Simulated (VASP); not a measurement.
# Ba2CaTeO6 in VASP: single point with r2SCAN

Aim: the single point of Ba2CaTeO6 with r2SCAN.

Program: VASP 6.6.1. These are calculated values, not measurements. Logs are shortened: lines on timing, memory, paths and dates and some standing lists are left out, and cuts for length are marked.

**1. The cell of the first run**

The typed cell holds 10 atoms: a = 5.984 Å, b = 6.003 Å, c = 6.069 Å, α = 59.30°, β = 59.14°, γ = 59.51°.

**2. Single point, r2SCAN**

File POSCAR:

```
Ba2CaTeO6
1.0
    0.0617473300      4.2549358700      4.2076117700
    4.2667985600      0.0465671000      4.2227919900
    4.2897900700      4.2931076000      0.0235755900
Ba Ca Te O
2 1 1 6
Direct
    0.2427080433      0.2422324424      0.2503001672
    0.7453130954      0.7437162045      0.7501120405
    0.9940499366      0.9929448181      0.0001845177
    0.4940729543      0.4929394316      0.5001360906
    0.7212264095      0.2635940415      0.2727303062
    0.2618890185      0.7248390061      0.2756674233
    0.2669141768      0.7222804801      0.7275139154
    0.7262350518      0.2610539871      0.7246155158
    0.2622315765      0.2654857429      0.7331203276
    0.7258987373      0.7204118457      0.2671196957
```

File INCAR.step1:

```
SYSTEM = Ba2CaTeO6
  ALGO = Normal
  EDIFF = 1E-4
  ENCUT = 520
  GGA = PE
  ISMEAR = -1
  LASPH = .TRUE.
  LCHARG = .FALSE.
  LREAL = .FALSE.
  LWAVE = .TRUE.
  NBANDS = 47
  NELM = 100
  PREC = Accurate
  SIGMA = 0.05
```

File INCAR.step2:

```
SYSTEM = Ba2CaTeO6
  ALGO = Normal
  EDIFF = 1E-7
  ENCUT = 520
  ISIF = 2
  ISMEAR = -1
  ISTART = 1
  LASPH = .TRUE.
  LCHARG = .TRUE.
  LELF = .TRUE.
  LMIXTAU = .TRUE.
  LREAL = .FALSE.
  LVHAR = .TRUE.
  LWAVE = .FALSE.
  METAGGA = R2SCAN
  NBANDS = 47
  NELM = 100
  PREC = Accurate
  SIGMA = 0.05
```

File KPOINTS:

```
k-points
0
G
  4 4 4
  0 0 0
```

Potentials or basis: VASP PAW PBE potentials, release 64 (Ba_sv, Ca_sv, Te, O).

The run is started by

```
$ cat potpaw_PBE.64/Ba_sv/POTCAR potpaw_PBE.64/Ca_sv/POTCAR potpaw_PBE.64/Te/POTCAR potpaw_PBE.64/O/POTCAR > POTCAR
$ cp INCAR.step1 INCAR
$ mpirun -np 1 vasp_std > vasp.out
$ cp INCAR.step2 INCAR
$ mpirun -np 1 vasp_std > vasp.out
```

OUTCAR:

```text
SYSTEM = Ba2CaTeO6
   EDIFF = 1E-7
   ENCUT = 520
   ISIF = 2
   ISMEAR = -1
   ISTART = 1
   LASPH = .TRUE.
   LREAL = .FALSE.
   METAGGA = R2SCAN
   NELM = 100
   PREC = Accurate

 ion  position               nearest neighbor table
   1  0.243  0.242  0.250-   8 2.95  10 2.96   6 2.98   7 2.98   5 2.99  10 2.99   7 3.00   5 3.00
                             8 3.01   9 3.01   6 3.04   9 3.07   4 3.63   3 3.64   4 3.65   3 3.65
   2  0.745  0.744  0.750-   6 2.95   9 2.96   8 2.97   5 2.98   7 2.99   9 2.99   5 3.00   7 3.00
                             6 3.01  10 3.01   8 3.04  10 3.07   4 3.63   3 3.64   4 3.65   3 3.65
   3  0.994  0.993  0.000-  10 2.27   9 2.27   5 2.31   7 2.31   6 2.31   8 2.31   2 3.64   1 3.64
                             1 3.65   2 3.65   1 3.68   2 3.68   2 3.70   1 3.70
   4  0.494  0.493  0.500-   9 1.93  10 1.93   7 1.94   5 1.94   8 1.94   6 1.94   1 3.63   2 3.63
                             2 3.65   1 3.65   2 3.68   1 3.68   1 3.71   2 3.71
   5  0.721  0.264  0.273-   4 1.94   3 2.31   2 2.98   1 2.99   2 3.00   1 3.00
   6  0.262  0.725  0.276-   4 1.94   3 2.31   2 2.95   1 2.98   2 3.01   1 3.04
   7  0.267  0.722  0.728-   4 1.94   3 2.31   1 2.98   2 2.99   1 3.00   2 3.00
   8  0.726  0.261  0.725-   4 1.94   3 2.31   1 2.95   2 2.97   1 3.01   2 3.04
   9  0.262  0.265  0.733-   4 1.93   3 2.27   2 2.96   2 2.99   1 3.01   1 3.07
  10  0.726  0.720  0.267-   4 1.93   3 2.27   1 2.96   1 2.99   2 3.01   2 3.07

  LATTYP: Found a triclinic cell.
 ALAT       =    10.4072544352
 B/A-ratio  =     0.5768388142
 C/A-ratio  =     1.3964940142
 COS(alpha) =     0.0005222350
 COS(beta)  =     0.4669049452
 COS(gamma) =     0.8686132831

  Lattice vectors:

 A1 = (  -4.3285458900,  -4.3015029700,  -8.4304037600)
 A2 = (  -4.2667985600,  -0.0465671000,  -4.2227919900)
 A3 = (   8.3713466400,  -8.4251329100,  -8.3764677300)

Analysis of symmetry for initial positions (statically):
=====================================================================
 Subroutine PRICEL returns:
 Original cell was already a primitive cell.

 Routine SETGRP: Setting up the symmetry group for a
 triclinic supercell.

 Subroutine GETGRP returns: Found  1 space group operations
 (whereof  1 operations were pure point group operations)
 out of a pool of  2 trial point group operations.

The static configuration has the point symmetry C_1 .

Analysis of symmetry for dynamics (positions and initial velocities):
=====================================================================
 Subroutine PRICEL returns:
 Original cell was already a primitive cell.

 Routine SETGRP: Setting up the symmetry group for a
 triclinic supercell.

 Subroutine GETGRP returns: Found  1 space group operations
 (whereof  1 operations were pure point group operations)
 out of a pool of  2 trial point group operations.

The dynamic configuration has the point symmetry C_1 .

 Subroutine INISYM returns: Found  1 space group operations
 (whereof  1 operations are pure point group operations),
 and found     1 'primitive' translations

----------------------------------------------------------------------------------------

                                     Primitive cell

  volume of cell :     151.7641

  direct lattice vectors                    reciprocal lattice vectors
     0.061747330  4.254935870  4.207611770    -0.119447226  0.118699331  0.119383046
     4.266798560  0.046567100  4.222791990     0.118364064 -0.118923472  0.118524025
     4.289790070  4.293107600  0.023575590     0.117101285  0.116577530 -0.119607187

  length of vectors
     5.984336956  6.003308308  6.069071388     0.206420644  0.205428305  0.203982623

  position of ions in fractional coordinates (direct lattice)
     0.242708043  0.242232442  0.250300167
     0.745313095  0.743716204  0.750112040
     0.994049937  0.992944818  0.000184518
     0.494072954  0.492939432  0.500136091
     0.721226409  0.263594041  0.272730306
     0.261889018  0.724839006  0.275667423
     0.266914177  0.722280480  0.727513915
     0.726235052  0.261053987  0.724615516
     0.262231576  0.265485743  0.733120328
     0.725898737  0.720411846  0.267119696

  ion indices of the primitive-cell ions
   primitive index   ion index
                 1           1
                 2           2
                 3           3
                 4           4
                 5           5
                 6           6
                 7           7
                 8           8
                 9           9
                10          10

----------------------------------------------------------------------------------------

 KPOINTS: k-points

Automatic generation of k-mesh.
 Grid dimensions read from file:
 generate k-points for:    4    4    4

 Generating k-lattice:

  Cartesian coordinates                     Fractional coordinates (reciprocal lattice)
    -0.029861807  0.029674833  0.029845761     0.250000000  0.000000000 -0.000000000
     0.029591016 -0.029730868  0.029631006    -0.000000000  0.250000000 -0.000000000
     0.029275321  0.029144383 -0.029901797    -0.000000000  0.000000000  0.250000000

  Length of vectors
     0.051605161  0.051357076  0.050995656

  Shift w.r.t. Gamma in fractional coordinates (k-lattice)
     0.000000000  0.000000000  0.000000000

 Subroutine IBZKPT returns following result:
 ===========================================

 Found     36 irreducible k-points:

 Following reciprocal coordinates:
            Coordinates               Weight
  0.000000  0.000000  0.000000      1.000000
  0.250000  0.000000 -0.000000      2.000000
  0.500000  0.000000 -0.000000      1.000000
  0.000000  0.250000  0.000000      2.000000
  0.250000  0.250000 -0.000000      2.000000
  0.500000  0.250000 -0.000000      2.000000
[... 16 lines left out ...]
 -0.000000 -0.250000  0.250000      2.000000
  0.250000 -0.250000  0.250000      2.000000
 [... further k-points ...]
   k-points           NKPTS =     36   k-points in BZ     NKDIM =     36   number of bands    NBANDS=     47
   number of dos      NEDOS =    301   number of ions     NIONS =     10
   total plane-waves  NPLWV = 110592
   dimension x,y,z NGX =    48 NGY =   48 NGZ =   48
   dimension x,y,z NGXF=    96 NGYF=   96 NGZF=   96
   ions per type =               2   1   1   6
   NGX,Y,Z   is equivalent  to a cutoff of  13.33, 13.29, 13.15 a.u.
   NGXF,Y,Z  is equivalent  to a cutoff of  26.67, 26.58, 26.30 a.u.
 SYSTEM =  Ba2CaTeO6
   PREC   = accura    normal or accurate (medium, high low for compatibility)
   ISTART =      1    job   : 0-new  1-cont  2-samecut
   ICHARG =      0    charge: 1-file 2-atom 10-const
   ISPIN  =      1    spin polarized calculation?
   LNONCOLLINEAR =      F non collinear calculations
   LSORBIT =      F    spin-orbit coupling
   LASPH  =      T    aspherical Exc in radial PAW
   ENCUT  =  520.0 eV  38.22 Ry    6.18 a.u.  11.13 11.16 11.28*2*pi/ulx,y,z
   NELM   =    100;   NELMIN=  2; NELMDL=  0     # of ELM steps
   EDIFF  = 0.1E-06   stopping-criterion for ELM
   LREAL  =      F    real-space projection
   EDIFFG = 0.1E-05   stopping-criterion for IOM
   NSW    =      0    number of steps for IOM
   IBRION =     -1    ionic relax: 0-MD 1-quasi-New 2-CG
   NFREE  =      0    steps in history (QN), initial steepest desc. (CG)
   ISIF   =      2    stress and relaxation
   ISYM   =      2    0-nonsym 1-usesym 2-fastsym
   POTIM  = 0.5000    time-step for ionic-motion
   TEBEG  =    0.0;   TEEND  =   0.0 temperature during run
   PSTRESS=    0.0 pullay stress
   NELECT =      72.0000    total number of electrons
   NUPDOWN=      -1.0000    fix difference up-down
   EMIN   =  10.00;   EMAX   =-10.00  energy-range for DOS
   EFERMI =   0.00;   METHOD = LEGACY
   ISMEAR =    -1;   SIGMA  =   0.05  broadening in eV -4-tet -1-fermi 0-gaus
   EFERMI_NEDOS =   21; number of points for ismear=-14 and -15
   IALGO  =     38    algorithm
   IMIX   =      4    mixing-type and parameters
     AMIX     =   0.40;   BMIX     =  1.00
     AMIX_MAG =   1.60;   BMIX_MAG =  1.00
  volume/ion in A,a.u.               =      15.18       102.42
  Fermi-wavevector in a.u.,A,eV,Ry     =   1.276819  2.412838 22.181122  1.630266
  Thomas-Fermi vector in A             =   2.409453
   LORBIT       =      0    0 simple, 1 ext, 2 COOP (PROOUT), +10 PAW based schemes
   METAGGA = R2SCAN    functional components
   LHFCALC =     F    Hartree Fock is set to
   AEXX    =    0.0000 exact exchange contribution
   IVDW    =     0    specifies the selected vdW correction
   LEPSILON=     F    determine dielectric tensor
   LRPA    =     F    only Hartree local field effects (RPA)
 non-spin polarized calculation
  energy-cutoff  :      520.00
  volume of cell :      151.76
 maximum number of plane-waves:      4103
 NGX is ok and might be reduce to    48
   NGX = 23   NGY = 23   NGZ = 23

 number of electron      71.9999996 magnetization

 Free energy of the ion-electron system (eV)
  ---------------------------------------------------
  ext. energy  EPLUGINS =         0.00000000
  ---------------------------------------------------
  free energy    TOTEN  =      -147.50009378 eV

  energy without entropy =     -147.50009378  energy(sigma->0) =     -147.50009378

 E-fermi :   3.9935     XC(G=0): -10.9494

 val. band max:        2.7910098325   @ k =   0.0000   0.0000   0.0000
 cond. band min:       6.7160378565   @ k =   0.0000   0.0000   0.0000
 fundamental gap:      3.9250280240
 Fermi energy:         3.9934623959

 k-point     1 :       0.0000    0.0000    0.0000
  band No.  band energies     occupation
      1     -36.3083      2.00000
      2     -23.3369      2.00000
      3     -23.2110      2.00000
      4     -16.9645      2.00000
      5     -16.9231      2.00000
      6     -16.8657      2.00000
[... 39 lines left out ...]
     46      10.3407      0.00000
     47      12.2464      0.00000

 k-point     2 :       0.2500    0.0000   -0.0000
  band No.  band energies     occupation
      1     -36.3082      2.00000
      2     -23.3143      2.00000
      3     -23.2250      2.00000
      4     -17.2899      2.00000
      5     -16.8707      2.00000
      6     -16.8353      2.00000
[... 39 lines left out ...]
     46      10.8603      0.00000
     47      11.7723      0.00000

 k-point     3 :       0.5000    0.0000   -0.0000
  band No.  band energies     occupation
      1     -36.3082      2.00000
      2     -23.2657      2.00000
      3     -23.2649      2.00000
      4     -17.4383      2.00000
      5     -16.8381      2.00000
      6     -16.8057      2.00000
[... 39 lines left out ...]
     46      10.7146      0.00000
     47      11.3332      0.00000

 k-point     4 :       0.0000    0.2500    0.0000
  band No.  band energies     occupation
      1     -36.3082      2.00000
      2     -23.3145      2.00000
      3     -23.2252      2.00000
      4     -17.2915      2.00000
      5     -16.8712      2.00000
      6     -16.8352      2.00000
[... 939 lines left out ...]
     46      10.9510      0.00000
     47      11.5429      0.00000

 k-point    23 :      -0.0000   -0.2500    0.2500
  band No.  band energies     occupation
      1     -36.3082      2.00000
      2     -23.2863      2.00000
      3     -23.2454      2.00000
      4     -17.3688      2.00000
      5     -16.8733      2.00000
      6     -16.8295      2.00000
[... 39 lines left out ...]
     46      10.6202      0.00000
     47      11.3420      0.00000

 k-point    24 :       0.2500   -0.2500    0.2500
  band No.  band energies     occupation
      1     -36.3081      2.00000
      2     -23.2803      2.00000
      3     -23.2484      2.00000
      4     -17.3286      2.00000
      5     -16.8788      2.00000
      6     -16.8369      2.00000
[... 39 lines left out ...]
     46      11.0646      0.00000
     47      11.5787      0.00000

 [... further k-points ...]

------------------------ aborting loop because EDIFF is reached ----------------------------------------

  FORCE on cell =-STRESS in cart. coord.  units (eV):
  Direction    XX          YY          ZZ          XY          YZ          ZX
  --------------------------------------------------------------------------------------
  -------------------------------------------------------------------------------------
  Total       -1.9613779     -2.0921460     -0.3907821     -1.1892055     -0.0945465     -0.5412848
  in kB      -20.7063128    -22.0868346     -4.1254962    -12.5544704     -0.9981300     -5.7143566
  external PRESSURE =     -15.6395479 kB  Pullay stress =       0.0000000 kB

 VOLUME and BASIS-vectors are now :
 -----------------------------------------------------------------------------
  energy-cutoff  :      520.00
  volume of cell :      151.76
      direct lattice vectors                 reciprocal lattice vectors
     0.061747330  4.254935870  4.207611770    -0.119447226  0.118699331  0.119383046
     4.266798560  0.046567100  4.222791990     0.118364064 -0.118923472  0.118524025
     4.289790070  4.293107600  0.023575590     0.117101285  0.116577530 -0.119607187

 POSITION                                       TOTAL-FORCE (eV/Angst)
 -----------------------------------------------------------------------------------
      2.12228      2.11855      2.05002        -0.001301      0.007645      0.012740
      6.43713      6.42620      6.29423        -0.000818     -0.007127     -0.012555
      4.29887      4.27665      8.37558        -0.002356     -0.001386      0.001922
      4.27926      4.27234      4.17224         0.001395     -0.001116     -0.001336
      2.33919      4.25191      4.15417         0.105043      0.000653      0.000164
      4.29147      2.33154      4.16927        -0.009007      0.102358     -0.000675
      6.21919      4.29263      4.19026        -0.101304      0.000249     -0.000569
      4.26716      6.21309      4.17518         0.008452     -0.102225      0.000360
      4.29390      4.27551      2.24174        -0.003382      0.000380      0.107878
      4.26456      4.26897      6.10275         0.003278      0.000569     -0.107928
 -----------------------------------------------------------------------------------
    total drift:                               -0.002289     -0.000782      0.003174

  FREE ENERGIE OF THE ION-ELECTRON SYSTEM (eV)
  ---------------------------------------------------
  free  energy   TOTEN  =      -147.5000937850 eV

  energy  without entropy=     -147.5000937850  energy(sigma->0) =     -147.50009378
```

It took 10 min on 1 thread of Intel Xeon 6975P-C (Granite Rapids), shared host; peak memory 0.51 GiB.

Results:

* Free energy: -147.5001 eV
* Pressure: -1.6 GPa
* Largest force: 0.108 eV/Å
* Band gap on the k mesh: 3.92 eV

Forces in eV/Å, atoms in the order of the input:
```
Ba  -0.001  0.008  0.013
Ba  -0.001 -0.007 -0.013
Ca  -0.002 -0.001  0.002
Te   0.001 -0.001 -0.001
O    0.105  0.001  0.000
O   -0.009  0.102 -0.001
O   -0.101  0.000 -0.001
O    0.008 -0.102  0.000
O   -0.003  0.000  0.108
O    0.003  0.001 -0.108
```

Levels at points of the mesh, in eV from the valence-band top:
| k point | band 33 | band 34 | band 35 | band 36 | band 37 | band 38 | band 39 | band 40 |
| --- | --- | --- | --- | --- | --- | --- | --- | --- |
| (0.00, 0.00, 0.00) | -0.70 | -0.04 | -0.02 | 0.00 | 3.93 | 5.15 | 5.26 | 6.18 |
| (0.50, 0.00, 0.00) | -0.85 | -0.43 | -0.38 | -0.31 | 5.24 | 6.48 | 6.67 | 6.78 |
| (0.00, 0.50, 0.00) | -0.85 | -0.41 | -0.38 | -0.30 | 5.23 | 6.49 | 6.65 | 6.77 |
| (0.50, 0.50, 0.00) | -1.01 | -0.96 | -0.93 | -0.10 | 4.43 | 6.83 | 7.09 | 7.19 |
| (0.00, 0.00, 0.50) | -0.85 | -0.40 | -0.36 | -0.29 | 5.22 | 6.56 | 6.64 | 6.81 |
| (0.50, 0.00, 0.50) | -0.99 | -0.92 | -0.90 | -0.07 | 4.46 | 6.70 | 7.14 | 7.15 |
| (0.00, 0.50, 0.50) | -1.01 | -0.91 | -0.91 | -0.08 | 4.46 | 6.71 | 7.15 | 7.16 |
| (0.50, 0.50, 0.50) | -0.86 | -0.37 | -0.34 | -0.29 | 5.20 | 6.60 | 6.67 | 6.76 |

Caveat: the PAW data sets were made with another functional, which shifts forces and pressure a little; spin-orbit coupling is left out, which moves the levels of the heavy elements.
